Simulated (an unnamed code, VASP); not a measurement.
# Cross-check of Ge21H20 (Ge wire along [100], 21 atoms a period, H-terminated) between VASP and the unnamed code

One calculation is typed for both programs; each brings its own data sets. How far apart do they land? The cell is taken from a series of runs on this material, whose earlier steps may have relaxed, scaled, displaced or heated it; both programs get it as it stands.

Program: the unnamed code. Level of theory: plane waves, with VASP 6.6.1 beside it; PBE. Results are calculated unless marked as measured.

**1. The starting structure**

The cell holds 41 atoms: 21 Ge and 20 H. Its edges and angles: a = 17.241 Å, b = 17.241 Å, c = 5.789 Å, α = 90.0°, β = 90.0°, γ = 90.0°. Vacuum lies along a and b. The structure's axis is c.

**2. VASP: single point, PBE**

A single point takes one fixed geometry, so differences don't come from the geometry; what else differs is listed under the comparison.

Lines of VASP's logs that name or quote its potential files are left out.

Input file INCAR:

```
SYSTEM = Ge21H20
PREC = Accurate
ENCUT = 410
EDIFF = 1E-06
NELM = 120
ISMEAR = -1
SIGMA = 0.05
LREAL = Auto
ALGO = Normal
GGA = PE
NBANDS = 192
LORBIT = 11
LWAVE = .FALSE.
LCHARG = .FALSE.
ISIF = 2
LASPH = .TRUE.
GGA_COMPAT = .FALSE.
EFERMI = MIDGAP
KPAR = 8
```

Input file POSCAR:

```
Ge21H20
1.0
   17.2410000000      0.0000000000      0.0000000000
    0.0000000000     17.2410000000      0.0000000000
    0.0000000000      0.0000000000      5.7891364379
Ge H
21 20
Direct
    0.3346243240      0.5000096525      0.0000000000
    0.5000096525      0.3346243240      0.0000000000
    0.5000096525      0.6653949810      0.0000000000
    0.6653949810      0.5000096525      0.0000000000
    0.2537659685      0.4115158680      0.2312034620
    0.4115158680      0.2537659685      0.2312034620
    0.4173518140      0.5826674910      0.2517409810
    0.5826674910      0.4173518140      0.2517409810
    0.5885034370      0.7462533365      0.2312034620
    0.7462533365      0.5885034370      0.2312034620
    0.3353774080      0.3353774080      0.4947343970
    0.3353774080      0.6646418970      0.5052656030
    0.5000096525      0.5000096525      0.5000000000
    0.6646418970      0.3353774080      0.5052656030
    0.6646418970      0.6646418970      0.4947343970
    0.2537659685      0.5885034370      0.7687965380
    0.4173518140      0.4173518140      0.7482590190
    0.4115158680      0.7462533365      0.7687965380
    0.5885034370      0.2537659685      0.7687965380
    0.5826674910      0.5826674910      0.7482590190
    0.7462533365      0.4115158680      0.7687965380
    0.2134067490      0.3541688860      0.0637832690
    0.3541688860      0.2134067490      0.0637832690
    0.6458504190      0.7866125560      0.0637832690
    0.7866125560      0.6458504190      0.0637832690
    0.2827495870      0.7172697180      0.3536550420
    0.7172697180      0.2827495870      0.3536550420
    0.1891396790      0.4563720950      0.3589926120
    0.4563720950      0.1891396790      0.3589926120
    0.5436472100      0.8108796260      0.3589926120
    0.8108796260      0.5436472100      0.3589926120
    0.1891396790      0.5436472100      0.6410073880
    0.4563720950      0.8108796260      0.6410073880
    0.5436472100      0.1891396790      0.6410073880
    0.8108796260      0.4563720950      0.6410073880
    0.2827495870      0.2827495870      0.6463449580
    0.7172697180      0.7172697180      0.6463449580
    0.2134067490      0.6458504190      0.9362167310
    0.3541688860      0.7866125560      0.9362167310
    0.6458504190      0.2134067490      0.9362167310
    0.7866125560      0.3541688860      0.9362167310
```

Input file KPOINTS:

```
Automatic mesh
0
Gamma
1 1 14
0 0 0
```

The projector-augmented-wave data sets are Ge_d and H (PBE family, release 64).

Launch:

```console
> mpirun -np 8 vasp_std
```

Numbers of over 12 decimals in the logs are rounded to 6 here.

The program printed:

```text
[banner, memory and clock lines left out]
running    8 mpi-ranks, on    1 nodes
[...]
|                                                                             |
|           W    W    AA    RRRRR   N    N  II  N    N   GGGG   !!!           |
|           W    W   A  A   R    R  NN   N  II  NN   N  G    G  !!!           |
|           W    W  A    A  R    R  N N  N  II  N N  N  G       !!!           |
|           W WW W  AAAAAA  RRRRR   N  N N  II  N  N N  G  GGG   !            |
|           WW  WW  A    A  R   R   N   NN  II  N   NN  G    G                |
|           W    W  A    A  R    R  N    N  II  N    N   GGGG   !!!           |
|                                                                             |
|     For optimal performance we recommend to set                             |
|       NCORE = 2 up to number-of-cores-per-socket                            |
|     NCORE specifies how many cores store one orbital (NPAR=cpu/NCORE).      |
|     This setting can greatly improve the performance of VASP for DFT.       |
|     The default, NCORE=1 might be grossly inefficient on modern             |
|     multi-core architectures or massively parallel machines. Do your        |
|     Unfortunately you need to use the default for GW and RPA                |
|     calculations (for HF NCORE is supported but not extensively tested      |
|     yet).                                                                   |
|                                                                             |

 LDA part: xc-table for (Slater+PW92), standard interpolation
 POSCAR, INCAR and KPOINTS ok, starting setup
[...]
entering main loop
       N       E                     dE             d eps       ncg     rms          rms(c)
DAV:   1     0.330693028517E+04    0.33069E+04   -0.13457E+05  3624   0.228E+03
DAV:   2     0.456238177658E+03   -0.28507E+04   -0.27578E+04  3904   0.560E+02
DAV:   3    -0.113472468039E+03   -0.56971E+03   -0.55746E+03  4232   0.214E+02
DAV:   4    -0.161761300113E+03   -0.48289E+02   -0.47974E+02  3544   0.705E+01
[...]
DAV:  22    -0.158163982655E+03   -0.21560E-04   -0.20860E-06  2416   0.132E-02    0.881E-04
DAV:  23    -0.158163991403E+03   -0.87474E-05   -0.17964E-06  2264   0.140E-02    0.847E-04
DAV:  24    -0.158163991676E+03   -0.27381E-06   -0.43502E-07  2376   0.864E-03
   1 F= -.15816399E+03 E0= -.15816399E+03  d E =-.125210E-10
```

Parts of OUTCAR (step 2):

```text
  Total       -2.3763738     -2.3763738     -2.3167392      0.0000000      0.0000000     -0.0000000
  in kB       -2.2125172     -2.2125172     -2.1569945      0.0000000      0.0000000     -0.0000000
  external PRESSURE =      -2.1940096 kB  Pullay stress =       0.0000000 kB

 POSITION                                       TOTAL-FORCE (eV/Angst)
 -----------------------------------------------------------------------------------
      5.76926      8.62067      0.00000        -0.004826      0.000000      0.000000
      8.62067      5.76926      0.00000         0.000000     -0.004826      0.000000
      8.62067     11.47207      0.00000         0.000000      0.004826      0.000000
     11.47207      8.62067      0.00000         0.004826      0.000000      0.000000
      4.37518      7.09495      1.33847        -0.027380     -0.011487     -0.004559
      7.09495      4.37518      1.33847        -0.011487     -0.027380     -0.004559
      7.19556     10.04577      1.45736         0.007152     -0.007152     -0.002956
     10.04577      7.19556      1.45736        -0.007152      0.007152     -0.002956
     10.14639     12.86615      1.33847         0.011487      0.027380     -0.004559
     12.86615     10.14639      1.33847         0.027380      0.011487     -0.004559
      5.78224      5.78224      2.86408        -0.006040     -0.006040      0.015736
      5.78224     11.45909      2.92505        -0.006040      0.006040     -0.015736
      8.62067      8.62067      2.89457         0.000000      0.000000      0.000000
     11.45909      5.78224      2.92505         0.006040     -0.006040     -0.015736
[...]
-----------------------------------------------------------------------------------
    total drift:                               -0.000021     -0.000021      0.000001

  FREE ENERGIE OF THE ION-ELECTRON SYSTEM (eV)
  ---------------------------------------------------
  free  energy   TOTEN  =      -158.1639916764 eV

  energy  without entropy=     -158.1639916764  energy(sigma->0) =     -158.16399168

[... 3 further parts left out ...]
[key lines of the parts left out:]
E-fermi :  -1.4506
```

**3. The unnamed code: single point, PBE**

The unnamed code runs on its PAW soft_1 files.

The same cell, functional, mesh and smearing now go to the unnamed code, which takes its cutoff from its data sets.

Input file input.yaml:

```yaml
crystal:
  lattice:
    - [17.241, 0.0, 0.0]
    - [0.0, 17.241, 0.0]
    - [0.0, 0.0, 5.7891364379]
  atoms:
    - { symbol: Ge, position: [0.334624324, 0.500009653, 0.0] }
    - { symbol: Ge, position: [0.500009653, 0.334624324, 0.0] }
    - { symbol: Ge, position: [0.500009653, 0.665394981, 0.0] }
    - { symbol: Ge, position: [0.665394981, 0.500009653, 0.0] }
    - { symbol: H, position: [0.213406749, 0.354168886, 0.063783269] }
    - { symbol: H, position: [0.354168886, 0.213406749, 0.063783269] }
    - { symbol: H, position: [0.645850419, 0.786612556, 0.063783269] }
    - { symbol: H, position: [0.786612556, 0.645850419, 0.063783269] }
    - { symbol: Ge, position: [0.253765969, 0.411515868, 0.231203462] }
    - { symbol: Ge, position: [0.411515868, 0.253765969, 0.231203462] }
    - { symbol: Ge, position: [0.417351814, 0.582667491, 0.251740981] }
    - { symbol: Ge, position: [0.582667491, 0.417351814, 0.251740981] }
    - { symbol: Ge, position: [0.588503437, 0.746253337, 0.231203462] }
    - { symbol: Ge, position: [0.746253337, 0.588503437, 0.231203462] }
    - { symbol: H, position: [0.282749587, 0.717269718, 0.353655042] }
    - { symbol: H, position: [0.717269718, 0.282749587, 0.353655042] }
    - { symbol: H, position: [0.189139679, 0.456372095, 0.358992612] }
    - { symbol: H, position: [0.456372095, 0.189139679, 0.358992612] }
    - { symbol: H, position: [0.54364721, 0.810879626, 0.358992612] }
    - { symbol: H, position: [0.810879626, 0.54364721, 0.358992612] }
    - { symbol: Ge, position: [0.335377408, 0.335377408, 0.494734397] }
    - { symbol: Ge, position: [0.335377408, 0.664641897, 0.505265603] }
    - { symbol: Ge, position: [0.500009653, 0.500009653, 0.5] }
    - { symbol: Ge, position: [0.664641897, 0.335377408, 0.505265603] }
    - { symbol: Ge, position: [0.664641897, 0.664641897, 0.494734397] }
    - { symbol: H, position: [0.189139679, 0.54364721, 0.641007388] }
    - { symbol: H, position: [0.456372095, 0.810879626, 0.641007388] }
    - { symbol: H, position: [0.54364721, 0.189139679, 0.641007388] }
    - { symbol: H, position: [0.810879626, 0.456372095, 0.641007388] }
    - { symbol: H, position: [0.282749587, 0.282749587, 0.646344958] }
    - { symbol: H, position: [0.717269718, 0.717269718, 0.646344958] }
    - { symbol: Ge, position: [0.253765969, 0.588503437, 0.768796538] }
    - { symbol: Ge, position: [0.417351814, 0.417351814, 0.748259019] }
    - { symbol: Ge, position: [0.411515868, 0.746253337, 0.768796538] }
    - { symbol: Ge, position: [0.588503437, 0.253765969, 0.768796538] }
    - { symbol: Ge, position: [0.582667491, 0.582667491, 0.748259019] }
    - { symbol: Ge, position: [0.746253337, 0.411515868, 0.768796538] }
    - { symbol: H, position: [0.213406749, 0.645850419, 0.936216731] }
    - { symbol: H, position: [0.354168886, 0.786612556, 0.936216731] }
    - { symbol: H, position: [0.645850419, 0.213406749, 0.936216731] }
    - { symbol: H, position: [0.786612556, 0.354168886, 0.936216731] }
kpoints:
  mp_grid: { grid: [1, 1, 14] }
  band_path: { path: ["Γ", Z], npoints: 90 }
scf:
  occupations: { method: fermi_dirac, width: 0.05 }
hamiltonian:
  xc: pbe
  pseudopotentials: { kind: paw, paw: { folder: soft_1 } }
output:
  dos: { e_range: [-5, 4] }
  write_potential: true
  write_density: true
  volumetric_format: npy
```

Launch:

```console
> dft run input.yaml --threads 4 --pin off --max-ram 16384MiB --backend cpu --events-out ev --progress --plain --runs-dir out
```

The program printed:

```text
Engine: dft, aarch64-unknown-linux-gnu
Pseudopotentials: kind: paw
Pseudopotential: Ge, paw, valence charge 14, recommended cutoff 420 eV (normal), soft_1/Ge.paw
Pseudopotential: H, paw, valence charge 1, recommended cutoff 420 eV (normal), soft_1/H.paw
Functional definition: PBE
  parameter kappa = 0.804
  parameter beta = 0.066725
  exchange = pbe_x(kappa = kappa, mu = beta*pi^2/3)
  correlation = pbe_c(beta = beta)
Crystal: 41 atoms, lattice volume = 1720.833 Å³
Basis set: ecut = 420 eV, 33675 PW (Γ)
Bands: 198, of which v1, the nominal top of the filled ones, is band 157 counted from 1 (156 counted from 0)
Symmetry: 8 space group operations
Space group: P-42m (ITA 111), of the structure as read, at distance tolerance 1.2e-4 Å
k-points: 8 of 14
Non-local potential: Ge, projectors of the file, l = 0: 2, l = 1: 2, l = 2: 3, l = 3: 1
Non-local potential: H, projectors of the file, l = 0: 2, l = 1: 1
PAW form: soft (Blöchl's): semilocal exchange-correlation on the pseudo side does not see the compensation charge
PAW one-centre angular grid: Ge, 590 points (default); XC on 64 Gauss nodes
PAW one-centre angular grid: H, 110 points (default); XC on 64 Gauss nodes
Initial density: superposition of atomic densities (neutral atoms: chi_scale 0, normalization atom)
Initial wavefunctions: pseudopotential atomic-orbital guess
Functional: x = pbe(κ = 0.804, μ = 0.219515), c = pbe(β = 0.066725)
SCF iter   1: F=—  HF=-90512.745693 eV  |F-HF|=—  |Δ(HF+E_count)|=         —  Δρ=3.55e-2  dr2=1.80e1  ethr=3.10e-3  ⟨swp⟩=6.4  Hψ=6260  notcnv=0  defer=78
preconditioner: auto → Resta (q_TF=auto, 2.055 Å⁻¹)  ε∞=1.5  [insulator: Δε(μ)=2.628 eV  Ē_g=21.909 eV  σ=0.050 eV  W_gap=1.00  n_scr=234 (ndim 8)  ℏωp=15.9 eV  f_vac=0.554  D(μ)=0.00/eV (n_scr^D=0)  ε∞_Penn≈1.5  vacuum switching on, ρ_ref=3.5e-2 e/Å³]
SCF iter   2: F=—  HF=-90508.740213 eV  |F-HF|=—  |Δ(HF+E_count)|=    4.01e0  Δρ=1.53e-2  dr2=4.07e0  ethr=3.10e-3  ⟨swp⟩=3.0  Hψ=2239  notcnv=0  defer=259
SCF iter   3: F=—  HF=-90508.762784 eV  |F-HF|=—  |Δ(HF+E_count)|=   2.26e-2  Δρ=5.93e-3  dr2=5.60e0  ethr=1.30e-3  ⟨swp⟩=4.1  Hψ=2163  notcnv=0  defer=258
SCF iter   4: F=—  HF=-90507.783689 eV  |F-HF|=—  |Δ(HF+E_count)|=   9.79e-1  Δρ=1.69e-3  dr2=4.15e-2  ethr=1.30e-3  ⟨swp⟩=3.0  Hψ=1977  notcnv=0  defer=256
SCF iter   5: F=—  HF=-90507.790016 eV  |F-HF|=—  |Δ(HF+E_count)|=   6.33e-3  Δρ=6.49e-4  dr2=3.51e-3  ethr=1.32e-5  ⟨swp⟩=2.0  Hψ=1870  notcnv=0  defer=256
SCF iter   6: F=—  HF=-90507.792078 eV  |F-HF|=—  |Δ(HF+E_count)|=   2.06e-3  Δρ=1.35e-4  dr2=2.59e-4  ethr=1.12e-6  ⟨swp⟩=2.0  Hψ=2583  notcnv=0  defer=256
SCF iter   7: F=—  HF=-90507.792129 eV  |F-HF|=—  |Δ(HF+E_count)|=   5.15e-5  Δρ=3.80e-5  dr2=2.07e-5  ethr=8.25e-8  ⟨swp⟩=2.0  Hψ=2583  notcnv=0  defer=256
SCF iter   8: F=—  HF=-90507.792033 eV  |F-HF|=—  |Δ(HF+E_count)|=   9.64e-5  Δρ=1.40e-5  dr2=2.90e-6  ethr=6.58e-9  ⟨swp⟩=2.0  Hψ=2742  notcnv=0  defer=256
SCF iter   9: F=—  HF=-90507.792036 eV  |F-HF|=—  |Δ(HF+E_count)|=   2.58e-6  Δρ=4.33e-6  dr2=4.21e-7  ethr=9.23e-10  ⟨swp⟩=2.0  Hψ=2583  notcnv=0  defer=256
SCF iter  10: F=-90507.792036 eV  HF=-90507.792036 eV  |F-HF|=6.23e-9  |Δ(HF+E_count)|=   1.32e-7  Δρ=1.01e-6  dr2=1.28e-8  ethr=3.18e-11  ⟨swp⟩=14.1  Hψ=7673  notcnv=0
SCF 1 converged in 10 iterations: F = -90507.792036 eV  dr2 = 1.28e-8
  greatest PAW one-centre occupation: 0.998 electrons in one spin orbital (limit 2), on the Ge atom at site 34 (counted from 0), in its partial waves of l = 2
NSCF: frozen V_eff on 91 k-points
[...]
Free energy (F): -90507.792036 eV
Harris-Foulkes:  -90507.792036 eV  (|F-HF|=6.23e-9)
Internal energy: -90507.792036 eV  (E = F + TS)
E sigma→0 (E₀):  -90507.792036 eV
Fermi energy:    -0.436699 eV
--- Per-component energies (eV) ---
  E_band       = -5892.054030
  E_kinetic    = 2196.501121
  E_local      = -177170.425050  (includes V_loc(G=0)·N_el)
  E_nonlocal   = 4598.752775
  E_hartree    = 86114.388416
  E_xc         = -1666.900022
  E_vxc        = -1576.083198  (∫ρ·V_xc dr)
  E_paw        = -42310.523714  (= ΣΔE_a)
  E_vpaw       = -6169.560788  (= ΣTr[D̂ρ^β])
  E_aug_tail   = -0.018433  (compensation charges beyond the density's cutoff)
  E_ewald      = 37730.432872
  E_smearing   = -0.000000  (= −TS)
  E_closure    = 0.000000  (closes the sum)
  Σ components = -90507.792036   (vs F -90507.792036, Δ=0.00e0)
--- Band table (eV; the first three rows and the last of 8) ---
  k-point 0: bands = [... 153 lower, -2.0621, -1.8136, -1.8136, -1.7252, 0.9801, 1.0631, 1.2732, 1.2732, ... 37 higher]
  k-point 1: bands = [... 153 lower, -2.0990, -1.8227, -1.8227, -1.7371, 0.9976, 1.1203, 1.3029, 1.3029, ... 37 higher]
  k-point 2: bands = [... 153 lower, -2.1946, -1.8446, -1.8446, -1.7774, 1.0467, 1.2650, 1.3302, 1.3302, ... 37 higher]
  k-point 7: bands = [... 153 lower, -2.2731, -2.2714, -2.2061, -2.2061, 0.8380, 0.9215, 1.0275, 1.0275, ... 37 higher]
```

It took 21 min on 4 threads of Arm Neoverse V1, shared host; peak memory 12 GiB.

**4. Differences**

Known differences besides the potentials themselves: the cutoff is 420 eV in the unnamed code and 410 eV in VASP (PREC = Accurate, projectors in real space). Total energies have different zeros and are not compared.

The two programs side by side:

```tsv
quantity	unnamed code	VASP	difference
gap on the k mesh (eV)	2.563	2.567	-0.004
```

A gap on the mesh is an upper bound, since the band edges may lie between its points.

**5. Outcome**

```yaml
difference_in_gap_on_the_k_mesh_single_point_pbe: -0.0042 eV
```

What this shows: The difference in gap on the k mesh is -0.0042 eV (single point, PBE), within the 0.08 eV picked in this series as the mark of a large difference. How closely two codes agree says nothing of how well the functional describes the real material.

[Lines on the potential files, build, host, timing and source positions are cut from VASP's logs without a mark.]

[Logs are printed without paths, hosts, clocks, repeated set-up lines and the standing remarks that a program may print on its own settings, such as how far it seeks lower states.]

[Hosts, paths, dates, database ids (printed as entryN), source tags and the programs' standing remarks are cut or masked in the printed files.]

[VASP runs that did not converge can be left out without a line of their own.]
